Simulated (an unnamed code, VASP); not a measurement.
# HC6 (armchair C ribbon N=12 H edges): VASP beside the unnamed code, part 2 of 3

Aim: how closely do two programs agree when they are given the same cell, functional and k mesh? Of the first pair: The structure shown is the start of the unnamed-code relaxation below; VASP solves that cell, so the two are compared at the walk's first step.

VASP 6.6.1 and the unnamed code.

So far: The structure; the unnamed code: relaxation, PBE.

**3. VASP: single point, PBE, start cell, pair 1**

Level of this step: PBE; plane waves and PAW (C, H) (VASP).

The same cell, functional, mesh and smearing now go to VASP, with its own data sets.

Lines of VASP's logs that name or quote its potential files are left out.

Contents of INCAR:

```
SYSTEM = HC6
PREC = Accurate
ENCUT = 520
EDIFF = 1E-06
NELM = 120
ISMEAR = -1
SIGMA = 0.05
LREAL = .FALSE.
ALGO = Normal
GGA = PE
NBANDS = 72
LORBIT = 11
LWAVE = .FALSE.
LCHARG = .FALSE.
ISIF = 2
LASPH = .TRUE.
GGA_COMPAT = .FALSE.
EFERMI = MIDGAP
KPAR = 4
```

Contents of POSCAR:

```
HC6
1.0
   22.3810000000      0.0000000000      0.0000000000
    0.0000000000      7.0000000000      0.0000000000
    0.0000000000      0.0000000000      4.2600000000
C H
24 4
Direct
    0.1977946472      0.5000000000      0.0000000000
    0.3076875028      0.5000000000      0.0000000000
    0.4175803583      0.5000000000      0.0000000000
    0.5274732139      0.5000000000      0.0000000000
    0.6373660694      0.5000000000      0.0000000000
    0.7472589250      0.5000000000      0.0000000000
    0.1977946472      0.5000000000      0.3333333333
    0.3076875028      0.5000000000      0.3333333333
    0.4175803583      0.5000000000      0.3333333333
    0.5274732139      0.5000000000      0.3333333333
    0.6373660694      0.5000000000      0.3333333333
    0.7472589250      0.5000000000      0.3333333333
    0.2527410750      0.5000000000      0.5000000000
    0.3626339306      0.5000000000      0.5000000000
    0.4725267861      0.5000000000      0.5000000000
    0.5824196417      0.5000000000      0.5000000000
    0.6923124972      0.5000000000      0.5000000000
    0.8022053528      0.5000000000      0.5000000000
    0.2527410750      0.5000000000      0.8333333333
    0.3626339306      0.5000000000      0.8333333333
    0.4725267861      0.5000000000      0.8333333333
    0.5824196417      0.5000000000      0.8333333333
    0.6923124972      0.5000000000      0.8333333333
    0.8022053528      0.5000000000      0.8333333333
    0.8436086859      0.5000000000      0.3744131455
    0.1563913141      0.5000000000      0.4589201878
    0.1563913141      0.5000000000      0.8744131455
    0.8436086859      0.5000000000      0.9589201878
```

Contents of KPOINTS:

```
Automatic mesh
0
Gamma
1 1 19
0 0 0
```

The projector-augmented-wave data sets are C and H (PBE family, release 64).

Started as:

```
> mpirun -np 4 vasp_std
```

Numbers of over 12 decimals in the logs are rounded to 6 here.

What it wrote:

```text
[banner, memory and clock lines left out]
running    4 mpi-ranks, on    1 nodes
 distrk:  each k-point on    1 cores,    4 groups
 distr:  one band on    1 cores,    1 groups

 POSCAR found type information on POSCAR C H
 POSCAR found :  2 types and      28 ions
|                                                                             |
|               ----> ADVICE to this user running VASP <----                  |
|                                                                             |
|     You have a (more or less) 'large supercell' and for larger cells it     |
|     might be more efficient to use real-space projection operators.         |
|     Therefore, try LREAL= Auto in the INCAR file.                           |
|     Mind: For very accurate calculation, you might also keep the            |
|     reciprocal projection scheme (i.e. LREAL=.FALSE.).                      |
|                                                                             |

 LDA part: xc-table for (Slater+PW92), standard interpolation
 POSCAR, INCAR and KPOINTS ok, starting setup
 FFT: planning ... GRIDC
 FFT: planning ... GRID_SOFT
 FFT: planning ... GRID
 WAVECAR not read
 entering main loop
       N       E                     dE             d eps       ncg     rms          rms(c)
DAV:   1     0.762122555673E+03    0.76212E+03   -0.41166E+04  1440   0.112E+03
DAV:   2    -0.131265199987E+03   -0.89339E+03   -0.84663E+03  2104   0.268E+02
DAV:   3    -0.249034688257E+03   -0.11777E+03   -0.11707E+03  1752   0.101E+02
DAV:   4    -0.252411432125E+03   -0.33767E+01   -0.33670E+01  1872   0.206E+01
DAV:   5    -0.252510330366E+03   -0.98898E-01   -0.98794E-01  1992   0.314E+00    0.231E+01
DAV:   6    -0.239414737561E+03    0.13096E+02   -0.13439E+01  1648   0.106E+01    0.134E+01
DAV:   7    -0.234534106707E+03    0.48806E+01   -0.15101E+01  1672   0.113E+01    0.386E+00
DAV:   8    -0.234432262378E+03    0.10184E+00   -0.53326E-01  1824   0.246E+00    0.744E-01
DAV:   9    -0.234413069116E+03    0.19193E-01   -0.43319E-02  1744   0.888E-01    0.371E-01
DAV:  10    -0.234416568234E+03   -0.34991E-02   -0.21763E-02  1624   0.500E-01    0.182E-01
DAV:  11    -0.234420957744E+03   -0.43895E-02   -0.45574E-03  1624   0.244E-01    0.131E-01
DAV:  12    -0.234428510218E+03   -0.75525E-02   -0.71589E-03  1528   0.223E-01    0.472E-02
DAV:  13    -0.234429609341E+03   -0.10991E-02   -0.31214E-04  1664   0.749E-02    0.309E-02
DAV:  14    -0.234431608127E+03   -0.19988E-02   -0.17812E-04  1672   0.619E-02    0.187E-02
DAV:  15    -0.234433462948E+03   -0.18548E-02   -0.13870E-04  1584   0.381E-02    0.142E-02
DAV:  16    -0.234434114055E+03   -0.65111E-03   -0.41478E-05  1624   0.207E-02    0.765E-03
DAV:  17    -0.234434560417E+03   -0.44636E-03   -0.55330E-05  1576   0.214E-02    0.462E-03
DAV:  18    -0.234434648472E+03   -0.88055E-04   -0.71651E-06  1512   0.104E-02    0.161E-03
DAV:  19    -0.234434665522E+03   -0.17050E-04   -0.16334E-06  1080   0.475E-03    0.132E-03
DAV:  20    -0.234434670830E+03   -0.53079E-05   -0.40631E-07  1072   0.258E-03    0.523E-04
DAV:  21    -0.234434674123E+03   -0.32930E-05   -0.26806E-07  1096   0.168E-03    0.509E-04
DAV:  22    -0.234434675484E+03   -0.13613E-05   -0.11383E-07  1048   0.987E-04    0.110E-04
DAV:  23    -0.234434676002E+03   -0.51788E-06   -0.49648E-08  1016   0.555E-04
   1 F= -.23443468E+03 E0= -.23443450E+03  d E =-.360744E-03
```

OUTCAR, selected parts (step 3):

```text
ion  position               nearest neighbor table
   1  0.198  0.500  0.000-  27 1.07  19 1.42   7 1.42
   2  0.308  0.500  0.000-  19 1.42  20 1.42   8 1.42
   3  0.418  0.500  0.000-  20 1.42  21 1.42   9 1.42
   4  0.527  0.500  0.000-  22 1.42  21 1.42  10 1.42
   5  0.637  0.500  0.000-  22 1.42  23 1.42  11 1.42
   6  0.747  0.500  0.000-  23 1.42  24 1.42  12 1.42
   7  0.198  0.500  0.333-  26 1.07  13 1.42   1 1.42
   8  0.308  0.500  0.333-  13 1.42  14 1.42   2 1.42
   9  0.418  0.500  0.333-  14 1.42  15 1.42   3 1.42
  10  0.527  0.500  0.333-  16 1.42  15 1.42   4 1.42
  11  0.637  0.500  0.333-  16 1.42  17 1.42   5 1.42
  12  0.747  0.500  0.333-  17 1.42  18 1.42   6 1.42
  13  0.253  0.500  0.500-   8 1.42   7 1.42  19 1.42
  14  0.363  0.500  0.500-   9 1.42   8 1.42  20 1.42
  15  0.473  0.500  0.500-   9 1.42  10 1.42  21 1.42
  16  0.582  0.500  0.500-  11 1.42  10 1.42  22 1.42
  17  0.692  0.500  0.500-  11 1.42  12 1.42  23 1.42
  18  0.802  0.500  0.500-  25 1.07  12 1.42  24 1.42
  19  0.253  0.500  0.833-   2 1.42   1 1.42  13 1.42
  20  0.363  0.500  0.833-   3 1.42   2 1.42  14 1.42
  21  0.473  0.500  0.833-   3 1.42   4 1.42  15 1.42
  22  0.582  0.500  0.833-   5 1.42   4 1.42  16 1.42
  23  0.692  0.500  0.833-   5 1.42   6 1.42  17 1.42
  24  0.802  0.500  0.833-  28 1.07   6 1.42  18 1.42
  25  0.844  0.500  0.374-  18 1.07
  26  0.156  0.500  0.459-   7 1.07
  27  0.156  0.500  0.874-   1 1.07
  28  0.844  0.500  0.959-  24 1.07

  LATTYP: Found a simple orthorhombic cell.
 ALAT       =     4.2600000000
 B/A-ratio  =     1.6431924883
 C/A-ratio  =     5.2537558685

 Subroutine GETGRP returns: Found  8 space group operations
 (whereof  2 operations were pure point group operations)

The static configuration has the point symmetry C_1h.
 The point group associated with its full space group is D_2h.

 Found     10 irreducible k-points:

   k-points           NKPTS =     10   k-points in BZ     NKDIM =     10   number of bands    NBANDS=     72

   dimension x,y,z NGX =   168 NGY =   54 NGZ =   32
   dimension x,y,z NGXF=   336 NGYF=  108 NGZF=   64

   ENCUT  =  520.0 eV  38.22 Ry    6.18 a.u.  41.61 13.02  7.92*2*pi/ulx,y,z

   NELECT =     100.0000    total number of electrons

 k-points in reciprocal lattice and weights: Automatic mesh
   0.00000000  0.00000000  0.00000000       0.053
   0.00000000  0.00000000  0.05263158       0.105
   0.00000000  0.00000000  0.10526316       0.105
   0.00000000  0.00000000  0.15789474       0.105
   0.00000000  0.00000000  0.21052632       0.105
   0.00000000  0.00000000  0.26315789       0.105
   0.00000000  0.00000000  0.31578947       0.105
   0.00000000  0.00000000  0.36842105       0.105
   0.00000000  0.00000000  0.42105263       0.105
   0.00000000  0.00000000  0.47368421       0.105

 average (electrostatic) potential at core
       1 -56.2240       2 -56.4698       3 -56.4845       4 -56.4856       5 -56.4794
       6 -56.4371       7 -56.2240       8 -56.4698       9 -56.4845      10 -56.4856
      11 -56.4794      12 -56.4371      13 -56.4371      14 -56.4794      15 -56.4856
      16 -56.4845      17 -56.4698      18 -56.2240      19 -56.4371      20 -56.4794
      21 -56.4856      22 -56.4845      23 -56.4698      24 -56.2240      25 -39.8899
      26 -39.8899      27 -39.8899      28 -39.8899

 E-fermi :  -1.0665

 k-point     1 :       0.0000    0.0000    0.0000
  band No.  band energies     occupation
    ...
     46      -3.1900      2.00000
     47      -2.8784      2.00000
     48      -2.2199      2.00000
     49      -1.9165      2.00000
     50      -1.3271      1.98915
     51      -0.8059      0.01084
     52      -0.2197      0.00000
     53      -0.0029      0.00000
     54       0.4325      0.00000
     55       0.5957      0.00000
    ...

 k-point     2 :       0.0000    0.0000    0.0526
  band No.  band energies     occupation
    ...
     46      -3.1883      2.00000
     47      -2.9939      2.00000
     48      -2.3587      2.00000
     49      -1.9696      2.00000
     50      -1.5999      1.99995
     51      -0.5379      0.00005
     52      -0.1826      0.00000
     53       0.1440      0.00000
     54       0.5664      0.00000
     55       0.7278      0.00000
    ...

 k-point     3 :       0.0000    0.0000    0.1053
  band No.  band energies     occupation
    ...
     46      -3.2954      2.00000
     47      -3.1835      2.00000
     48      -2.6974      2.00000
     49      -2.1172      2.00000
     50      -2.0336      2.00000
     51      -0.1177      0.00000
     52      -0.0801      0.00000
     53       0.5063      0.00000
     54       0.9214      0.00000
     55       0.9971      0.00000
    ...

  Total        3.3090137      0.3913632      6.1448702      0.0000000     -0.0000000      0.0000000
  in kB        7.9436852      0.9395145     14.7514996      0.0000000     -0.0000000      0.0000000
  external PRESSURE =       7.8782331 kB  Pullay stress =       0.0000000 kB

  energy-cutoff  :      520.00
  volume of cell :      667.40
      direct lattice vectors                 reciprocal lattice vectors
    22.381000000  0.000000000  0.000000000     0.044680756  0.000000000  0.000000000
     0.000000000  7.000000000  0.000000000     0.000000000  0.142857143  0.000000000
     0.000000000  0.000000000  4.260000000     0.000000000  0.000000000  0.234741784

 POSITION                                       TOTAL-FORCE (eV/Angst)
 -----------------------------------------------------------------------------------
      4.42684      3.50000      0.00000         0.969605     -0.000000      2.304998
      6.88635      3.50000      0.00000        -0.318227     -0.000000      0.008021
      9.34587      3.50000      0.00000         0.005476     -0.000000     -0.205483
     11.80538      3.50000      0.00000         0.136860     -0.000000      0.022194
     14.26489      3.50000      0.00000        -0.200706     -0.000000      0.144063
     16.72440      3.50000      0.00000         0.439699      0.000000     -0.687803
      4.42684      3.50000      1.42000         0.969605     -0.000000     -2.304998
      6.88635      3.50000      1.42000        -0.318227     -0.000000     -0.008021
      9.34587      3.50000      1.42000         0.005476      0.000000      0.205483
     11.80538      3.50000      1.42000         0.136860     -0.000000     -0.022194
     14.26489      3.50000      1.42000        -0.200706     -0.000000     -0.144063
     16.72440      3.50000      1.42000         0.439699     -0.000000      0.687803
      5.65660      3.50000      2.13000        -0.439699      0.000000     -0.687803
      8.11611      3.50000      2.13000         0.200706     -0.000000      0.144063
     10.57562      3.50000      2.13000        -0.136860     -0.000000      0.022194
     13.03513      3.50000      2.13000        -0.005476      0.000000     -0.205483
     15.49465      3.50000      2.13000         0.318227      0.000000      0.008021
     17.95416      3.50000      2.13000        -0.969605     -0.000000      2.304998
      5.65660      3.50000      3.55000        -0.439699     -0.000000      0.687803
      8.11611      3.50000      3.55000         0.200706     -0.000000     -0.144063
     10.57562      3.50000      3.55000        -0.136860     -0.000000     -0.022194
     13.03513      3.50000      3.55000        -0.005476     -0.000000      0.205483
     15.49465      3.50000      3.55000         0.318227      0.000000     -0.008021
     17.95416      3.50000      3.55000        -0.969605     -0.000000     -2.304998
     18.88081      3.50000      1.59500         0.544050     -0.000000     -0.078590
      3.50019      3.50000      1.95500        -0.544050     -0.000000      0.078590
      3.50019      3.50000      3.72500        -0.544050     -0.000000     -0.078590
     18.88081      3.50000      4.08500         0.544050     -0.000000      0.078590
 -----------------------------------------------------------------------------------
    total drift:                               -0.000000      0.000000      0.000113

  FREE ENERGIE OF THE ION-ELECTRON SYSTEM (eV)
  ---------------------------------------------------
  free  energy   TOTEN  =      -234.4346760018 eV

  energy  without entropy=     -234.4343152575  energy(sigma->0) =     -234.43449563

 total charge
# of ion       s       p       d       tot
------------------------------------------
    1        0.864   1.755   0.000   2.619
    2        0.865   1.794   0.000   2.659
    3        0.865   1.794   0.000   2.659
    4        0.865   1.794   0.000   2.659
    5        0.865   1.795   0.000   2.659
    6        0.865   1.789   0.000   2.654
    7        0.864   1.755   0.000   2.619
    8        0.865   1.794   0.000   2.659
    9        0.865   1.794   0.000   2.659
   10        0.865   1.794   0.000   2.659
   11        0.865   1.795   0.000   2.659
   12        0.865   1.789   0.000   2.654
   13        0.865   1.789   0.000   2.654
   14        0.865   1.795   0.000   2.659
   15        0.865   1.794   0.000   2.659
   16        0.865   1.794   0.000   2.659
   17        0.865   1.794   0.000   2.659
   18        0.864   1.755   0.000   2.619
   19        0.865   1.789   0.000   2.654
   20        0.865   1.795   0.000   2.659
   21        0.865   1.794   0.000   2.659
   22        0.865   1.794   0.000   2.659
   23        0.865   1.794   0.000   2.659
   24        0.864   1.755   0.000   2.619
   25        0.666   0.051   0.000   0.717
   26        0.666   0.051   0.000   0.717
   27        0.666   0.051   0.000   0.717
   28        0.666   0.051   0.000   0.717
--------------------------------------------------
tot         23.413  43.091   0.000  66.505

[... 3 further parts left out ...]
```

**4. Side by side**

Known differences besides the potentials themselves: the cutoff is 420 eV in the unnamed code and 520 eV in VASP. Total energies have different zeros and are not compared.

Forces on 7 of the 28 atoms, those with the largest forces and the largest differences (eV/Å; atoms numbered as in POSCAR):

| atom | unnamed code x, y, z | VASP x, y, z |
| --- | --- | --- |
| C1 | 0.995, 0.000, 2.321 | 0.970, 0.000, 2.305 |
| C6 | 0.441, 0.000, -0.690 | 0.440, 0.000, -0.688 |
| C7 | 0.995, 0.000, -2.321 | 0.970, 0.000, -2.305 |
| C13 | -0.441, 0.000, -0.690 | -0.440, 0.000, -0.688 |
| C18 | -0.995, 0.000, 2.321 | -0.970, 0.000, 2.305 |
| C19 | -0.441, 0.000, 0.690 | -0.440, 0.000, 0.688 |
| C24 | -0.995, 0.000, -2.321 | -0.970, 0.000, -2.305 |

The forces differ by 7.4 meV/Å r.m.s., which is 1.2 % of the r.m.s. force of 0.595 eV/Å (both taken over all components).

**5. The unnamed code: relaxation, PBE**

This run makes the geometry at which the two programs are then compared. The cell compared in this pair holds 672.14 Å³, against 667.40 Å³ for the pair before.

The structure compared here is the end of the unnamed-code relaxation.

This is the run of step 2 again, met here at its other cell.

(Continued in part 3 of 3.)

[Lines on the potential files, build, host, timing and source positions are cut from VASP's logs without a mark.]

[Logs are printed without paths, hosts, clocks, repeated set-up lines and the standing remarks that a program may print on its own settings, such as how far it seeks lower states.]

[Hosts, paths, dates, database ids (printed as entryN), source tags and the programs' standing remarks are cut or masked in the printed files.]

[VASP runs that did not converge can be left out without a line of their own.]
